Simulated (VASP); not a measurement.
OSZICAR of a VASP run on TiSe2 (1T layered):

File OSZICAR:
```
       N       E                     dE             d eps       ncg     rms          rms(c)
DAV:   1     0.196333140084E+03    0.19633E+03   -0.11101E+04  1600   0.138E+03
DAV:   2     0.300926095887E+01   -0.19332E+03   -0.19119E+03  1776   0.354E+02
DAV:   3    -0.146432874068E+02   -0.17653E+02   -0.16954E+02  2472   0.100E+02
DAV:   4    -0.151466514013E+02   -0.50336E+00   -0.50320E+00  1960   0.168E+01
DAV:   5    -0.151710941199E+02   -0.24443E-01   -0.24441E-01  2536   0.308E+00    0.122E+01
DAV:   6    -0.141183229792E+02    0.10528E+01   -0.53985E+01  2232   0.493E+01    0.132E+01
DAV:   7    -0.124175744987E+02    0.17007E+01   -0.40050E+01  2256   0.395E+01    0.519E+00
DAV:   8    -0.120764533004E+02    0.34112E+00   -0.42474E+00  2024   0.147E+01    0.181E+00
DAV:   9    -0.120526984630E+02    0.23755E-01   -0.18751E-01  1856   0.340E+00    0.796E-01
DAV:  10    -0.120474634432E+02    0.52350E-02   -0.77105E-02  2216   0.190E+00    0.237E-01
DAV:  11    -0.120479773363E+02   -0.51389E-03   -0.11451E-02  2048   0.749E-01    0.163E-01
DAV:  12    -0.120475552767E+02    0.42206E-03   -0.21533E-03  2088   0.315E-01    0.425E-02
DAV:  13    -0.120475526429E+02    0.26338E-05   -0.45659E-05  1848   0.593E-02    0.303E-02
DAV:  14    -0.120475378782E+02    0.14765E-04   -0.10675E-04  2456   0.618E-02    0.474E-03
DAV:  15    -0.120475384520E+02   -0.57384E-06   -0.21709E-06  1136   0.141E-02
   1 F= -.12047538E+02 E0= -.12047330E+02  d E =-.120475E+02
```

Which electronic solver shows in the log?

It is blocked Davidson (ALGO = Normal, or the opening steps of other solvers). The INCAR had ALGO = Normal.

Can the final energy be trusted as converged?

The run converged. It stopped with EDIFF = 1E-6, NELM = 100, NSW = 60 and EDIFFG = -0.02 after 1 ionic step (optB88-vdW, plane waves, VASP's PBE PAW potentials (set 64)).

The compound is TiSe2 in the 1T layered structure. It was relaxed first. The start is the result of an earlier pass.
